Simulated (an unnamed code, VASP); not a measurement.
**P (blue phosphorene 5 layers, AA') in two plane-wave programs**

Aim: how closely do two programs agree when they are given the same cell, functional and k mesh? Of the first pair: The structure shown is the start of the unnamed-code relaxation below; VASP solves that cell, so the two are compared at the walk's first step.

Method: plane waves, with VASP 6.6.1 beside it; PBE with D3(BJ), in the unnamed code.

## Step 1: The structure

The cell holds 10 atoms: 10 P. Cell: a = 3.280 Å, b = 3.280 Å, c = 69.000 Å, α = 90.0°, β = 90.0°, γ = 120.0°. Vacuum lies along c.

## Step 2: unnamed code: relaxation, PBE with D3(BJ)

The unnamed code runs on its default PAW (the set named soft_2) files.

The two programs are compared at the cell with which this relaxation starts, whose forces are those of its first step.

File input.yaml:

```yaml
crystal:
  lattice:
    - [3.28, 0.0, 0.0]
    - [-1.64, 2.8405633244, 0.0]
    - [0.0, 0.0, 69.0000000032]
  atoms:
    - { symbol: P, position: [0.6666666667, 0.3333333333, 0.3623188406] }
    - { symbol: P, position: [0.3333333333, 0.6666666667, 0.3802898551] }
    - { symbol: P, position: [0.3333333333, 0.6666666667, 0.4266666666] }
    - { symbol: P, position: [0.6666666667, 0.3333333333, 0.4446376812] }
    - { symbol: P, position: [0.6666666667, 0.3333333333, 0.4910144927] }
    - { symbol: P, position: [0.3333333333, 0.6666666667, 0.5089855073] }
    - { symbol: P, position: [0.3333333333, 0.6666666667, 0.5553623188] }
    - { symbol: P, position: [0.6666666667, 0.3333333333, 0.5733333334] }
    - { symbol: P, position: [0.6666666667, 0.3333333333, 0.6197101449] }
    - { symbol: P, position: [0.3333333333, 0.6666666667, 0.6376811594] }
  periodic: [true, true, false]
kpoints:
  mp_grid: { grid: [12, 12, 1] }
hamiltonian:
  xc: pbe
  dispersion: d3bj
scf:
  occupations: { method: fermi_dirac, width: 0.05 }
  convergence: { dr2_threshold: 1.0e-09 }
relax:
  f_tol: 0.004
  max_steps: 90
  cell: {}
output:
  write_potential: true
  write_density: true
  volumetric_format: npy
```

Started as:

```sh
dft run input.yaml --threads 2 --pin off --max-ram 4096MiB --backend cpu --events-out ev --progress --plain --runs-dir out
```

Numbers of over 12 decimals in the logs are rounded to 6 here.

What it wrote:

```text
Warning: relax.cell: scf.convergence.dr2_threshold = 1e-9 eV is looser than the 1.18906064225e-10 eV advised for a relaxation that steers and ends on the stress (1e-10 eV for each atom of the cell: 10, times the square of relax.cell.stress_2d_tol = 0.05 N/m over 29.0 Å (the atoms' height at the walk's start and 5 Å past either face), 1.724e-2 GPa, over a crystal's default 0.05). What an SCF threshold leaves in a stress goes as its square root, and in the free energy as the threshold itself, and one threshold admits the most on a small cell: [figures from the program's tests cut] Set scf.convergence.dr2_threshold to 1.18906064225e-10 eV or tighter. [rest of the remark cut]
Engine: dft, aarch64-unknown-linux-gnu
Pseudopotentials: kind: paw
Pseudopotential: P, paw, valence charge 5, recommended cutoff 420 eV (normal), P.paw
Functional definition: PBE
  parameter kappa = 0.804
  parameter beta = 0.066725
  exchange = pbe_x(kappa = kappa, mu = beta*pi^2/3)
  correlation = pbe_c(beta = beta)
Crystal: 10 atoms, lattice volume = 642.876 Å³
Basis set: ecut = 420 eV, 12795 PW (Γ), exchange–correlation on 48×48×960 points (8 copies of the dense FFT grid, shifted against one another)
Bands: 35, of which v1, the nominal top of the filled ones, is band 25 counted from 1 (24 counted from 0)
Symmetry: 12 space group operations
Space group: P-3m1 (ITA 164), of the structure as read, at distance tolerance 8.6e-5 Å
k-points: 19 of 144
Non-local potential: P, projectors of the file, l = 0: 2, l = 1: 2, l = 2: 2
PAW form: soft (Blöchl's): semilocal exchange-correlation on the pseudo side does not see the compensation charge
PAW one-centre angular grid: P, 110 points (default); XC on 64 Gauss nodes
Initial density: superposition of atomic densities (neutral atoms: chi_scale 0, normalization atom), corrected by the library's trained network
Initial wavefunctions: pseudopotential atomic-orbital guess
Functional: x = pbe(κ = 0.804, μ = 0.219515), c = pbe(β = 0.066725)
SCF iter   1: F=—  HF=-7558.713617 eV  |F-HF|=—  |Δ(HF+E_count)|=         —  Δρ=1.42e-3  dr2=7.80e-2  ethr=1.77e-3  ⟨swp⟩=12.6  Hψ=5516  notcnv=0  defer=1
preconditioner: auto → LDOS  [metal: Δε(μ)=0.034 eV  Ē_g=8.734 eV  σ=0.050 eV  W_gap=0.17  n_scr=38 (ndim 8)  ℏωp=10.4 eV  f_vac=0.664  D(μ)=3.24/eV (n_scr^D=20)  β→1.0]
SCF iter   2: F=—  HF=-7558.710936 eV  |F-HF|=—  |Δ(HF+E_count)|=   2.68e-3  Δρ=6.49e-4  dr2=1.38e-2  ethr=1.56e-4  ⟨swp⟩=3.6  Hψ=1396  notcnv=0  defer=33
SCF iter   3: F=—  HF=-7558.709929 eV  |F-HF|=—  |Δ(HF+E_count)|=   1.01e-3  Δρ=3.08e-4  dr2=8.02e-3  ethr=2.77e-5  ⟨swp⟩=3.5  Hψ=1338  notcnv=0  defer=33
SCF iter   4: F=—  HF=-7558.709315 eV  |F-HF|=—  |Δ(HF+E_count)|=   6.14e-4  Δρ=1.09e-4  dr2=1.44e-3  ethr=1.60e-5  ⟨swp⟩=1.9  Hψ=815  notcnv=0  defer=33
SCF iter   5: F=—  HF=-7558.709246 eV  |F-HF|=—  |Δ(HF+E_count)|=   6.93e-5  Δρ=2.52e-5  dr2=9.36e-5  ethr=2.88e-6  ⟨swp⟩=2.1  Hψ=939  notcnv=0  defer=33
SCF iter   6: F=—  HF=-7558.709230 eV  |F-HF|=—  |Δ(HF+E_count)|=   1.57e-5  Δρ=1.19e-5  dr2=6.08e-6  ethr=1.87e-7  ⟨swp⟩=2.7  Hψ=1104  notcnv=0  defer=33
SCF iter   7: F=—  HF=-7558.709228 eV  |F-HF|=—  |Δ(HF+E_count)|=   1.44e-6  Δρ=6.09e-6  dr2=1.06e-6  ethr=1.22e-8  ⟨swp⟩=3.1  Hψ=1295  notcnv=0  defer=33
SCF iter   8: F=—  HF=-7558.709182 eV  |F-HF|=—  |Δ(HF+E_count)|=   4.61e-5  Δρ=2.10e-6  dr2=1.97e-7  ethr=2.12e-9  ⟨swp⟩=2.8  Hψ=1376  notcnv=0  defer=29
SCF iter   9: F=—  HF=-7558.709182 eV  |F-HF|=—  |Δ(HF+E_count)|=   1.23e-8  Δρ=1.08e-6  dr2=4.43e-8  ethr=3.94e-10  ⟨swp⟩=3.0  Hψ=1179  notcnv=0  defer=29
SCF iter  10: F=—  HF=-7558.709182 eV  |F-HF|=—  |Δ(HF+E_count)|=   2.78e-9  Δρ=5.83e-7  dr2=4.55e-9  ethr=8.86e-11  ⟨swp⟩=2.9  Hψ=1228  notcnv=0  defer=29
SCF iter  11: F=-7558.709182 eV  HF=-7558.709182 eV  |F-HF|=1.82e-12  |Δ(HF+E_count)|=  2.76e-10  Δρ=1.67e-7  dr2=6.46e-10  ethr=2.00e-12  ⟨swp⟩=11.7  Hψ=5415  notcnv=0
SCF 1 converged in 11 iterations: F = -7558.709182 eV  dr2 = 6.46e-10
  greatest PAW one-centre occupation: 0.822 electrons in one spin orbital (limit 2), on the P atom at site 7 (counted from 0), in its partial waves of l = 0
relax step   1: F+E_penalty+E_count = -7558.70918234 eV  Δ(F+E_penalty+E_count) = +0.000e0 eV  max|allowed force component| = 4.321e-1 eV/Å  Δτ_max = 0.0000 Å  P = -2.414 N/m  Ω = 642.876 Å³  fix = [c, alpha, beta]  reactions: c +0.000 N/m  (11 SCF iters, accepted)
[...]
relax step  11: F+E_penalty+E_count = -7559.17904999 eV  Δ(F+E_penalty+E_count) = -2.560e-5 eV  max|allowed force component| = 4.025e-3 eV/Å  Δτ_max = 0.0085 Å  P = +0.022 N/m  Ω = 630.308 Å³  energy of the carried Pulay correction = +5.187e-4 eV  fix = [c, alpha, beta]  reactions: c +0.000 N/m  (9 SCF iters, accepted)
[...]
relax step  12: F+E_penalty+E_count = -7559.17905027 eV  Δ(F+E_penalty+E_count) = -2.806e-7 eV  max|allowed force component| = 5.595e-4 eV/Å  Δτ_max = 0.0027 Å  P = -0.001 N/m  Ω = 630.360 Å³  energy of the carried Pulay correction = +5.165e-4 eV  fix = [c, alpha, beta]  reactions: c -0.000 N/m  (7 SCF iters, accepted)
[...]
relax step  13: F+E_penalty+E_count = -7559.17863401 eV  Δ(F+E_penalty+E_count) = +4.163e-4 eV  max|allowed force component| = 6.105e-4 eV/Å  Δτ_max = 0.0000 Å  P = -0.017 N/m  Ω = 630.360 Å³  fix = [c, alpha, beta]  reactions: c -0.000 N/m  stress off target by 1.67e-2 N/m on what of the cell is left free  SCF on the basis re-selected at this cell (its energy is not comparable with the rows above)  (4 SCF iters)
basis re-selected at this cell: Δ(F+E_penalty+E_count) = +4.163e-4 eV, ΔP = -0.016 N/m vs the last step (what re-selecting the basis moved, of the pressure what is left beyond the Pulay correction that the steps carried, after the strain that the cell walked since its last selection, with what the two solves' SCF thresholds leave and, on support functions, any second-order correction that the steps lacked; it is no m [...]
SCF converged after 4 iterations
Free energy (F): -7559.178634 eV
Harris-Foulkes:  -7559.178634 eV  (|F-HF|=6.78e-10)
Internal energy: -7559.178630 eV  (E = F + TS)
E sigma→0 (E₀):  -7559.178632 eV
Entropy (-TS):   -0.000004 eV (-0.000 meV/atom)
Fermi energy:    -5.006796 eV
--- Per-component energies (eV) ---
  E_band       = -570.914765
  E_kinetic    = 697.529464
  E_local      = -218755.487313  (includes V_loc(G=0)·N_el)
  E_nonlocal   = 340.407346
  E_hartree    = 108912.169629
  E_xc         = -610.991672
  E_vxc        = -602.226861  (∫ρ·V_xc dr)
  E_paw        = -5693.496106  (= ΣΔE_a)
  E_vpaw       = -75.469517  (= ΣTr[D̂ρ^β])
  E_aug_tail   = 0.000033  (compensation charges beyond the density's cutoff)
  E_ewald      = 107553.401106
  E_disp       = -2.711117  (pairwise vdW)
  E_smearing   = -0.000004  (= −TS)
  E_closure    = 0.000000  (closes the sum)
  Σ components = -7559.178634   (vs F -7559.178634, Δ=0.00e0)
--- Forces (eV/Å), atoms counted from 1 ---
  atom   1  P     -0.00000000    -0.00000000    -0.00059232
  atom   2  P     -0.00000000     0.00000000     0.00061051
  atom   3  P      0.00000000     0.00000000    -0.00023447
  atom   4  P     -0.00000000    -0.00000000     0.00018500
  atom   5  P     -0.00000000    -0.00000000     0.00006566
  atom   6  P      0.00000000     0.00000000    -0.00006566
  atom   7  P      0.00000000     0.00000000    -0.00018500
  atom   8  P     -0.00000000    -0.00000000     0.00023447
  atom   9  P     -0.00000000    -0.00000000    -0.00061051
  atom  10  P      0.00000000     0.00000000     0.00059232
  max |Σ_I F_I| component: 7.40e-17 eV/Å
--- 2D stress c σ (N/m, compression-positive) ---
       -0.016658      -0.000000       0.000000
       -0.000000      -0.016658      -0.000000
        0.000000      -0.000000      -0.000000
  P = ½ c Tr σ = -0.0167 N/m
--- Band table (eV; the first three rows and the last of 19) ---
  k-point 0: bands = [... 21 lower, -6.1873, -6.1873, -6.1819, -5.7721, -2.2003, -2.2003, -2.1850, -2.1850, ... 6 higher]
  k-point 1: bands = [... 21 lower, -6.4467, -6.4460, -6.1178, -5.7223, -2.5187, -2.4969, -2.4715, -2.4494, ... 6 higher]
  k-point 2: bands = [... 21 lower, -6.8364, -6.4176, -5.9748, -5.6181, -3.2435, -3.2093, -3.1663, -3.1240, ... 6 higher]
  k-point 18: bands = [... 21 lower, -7.7233, -7.7233, -7.6835, -7.6835, -4.3620, -4.2498, -4.0985, -3.9449, ... 6 higher]
  the weakly bound empty levels are not read free of the cell's end (no_gap_told)
--- Relaxed structure (12 steps of the walk, 12 accepted, 1 SCFs on fresh bases) ---
  F+E_penalty+E_count = -7559.17863401 eV   max|allowed force component| = 6.105e-4 eV/Å   (the final SCF, on the basis selected at the relaxed cell)
  cell:  # Å, volume = 630.3600 Å³
    - [3.247914, 0, 0]
    - [-1.623957, 2.812776, 0]
    - [0, 0, 69.0000000032]
  atoms:
    - { symbol: P, position: [0.666667, 0.333333, 0.341633] }
    - { symbol: P, position: [0.333333, 0.666667, 0.359703] }
    - { symbol: P, position: [0.333333, 0.666667, 0.416381] }
    - { symbol: P, position: [0.666667, 0.333333, 0.434448] }
    - { symbol: P, position: [0.666667, 0.333333, 0.490966] }
    - { symbol: P, position: [0.333333, 0.666667, 0.509034] }
    - { symbol: P, position: [0.333333, 0.666667, 0.565552] }
    - { symbol: P, position: [0.666667, 0.333333, 0.583619] }
    - { symbol: P, position: [0.666667, 0.333333, 0.640297] }
    - { symbol: P, position: [0.333333, 0.666667, 0.658367] }
```

It took 3 min on 2 threads of Arm Neoverse V2, shared host; peak memory 0.94 GiB.

(Continued in part 2 of 2.)

[Lines on the potential files, build, host, timing and source positions are cut from VASP's logs without a mark.]

[Logs are printed without paths, hosts, clocks, repeated set-up lines and the standing remarks that a program may print on its own settings, such as how far it seeks lower states.]

[Hosts, paths, dates, database ids (printed as entryN), source tags and the programs' standing remarks are cut or masked in the printed files.]

[VASP runs that did not converge can be left out without a line of their own.]
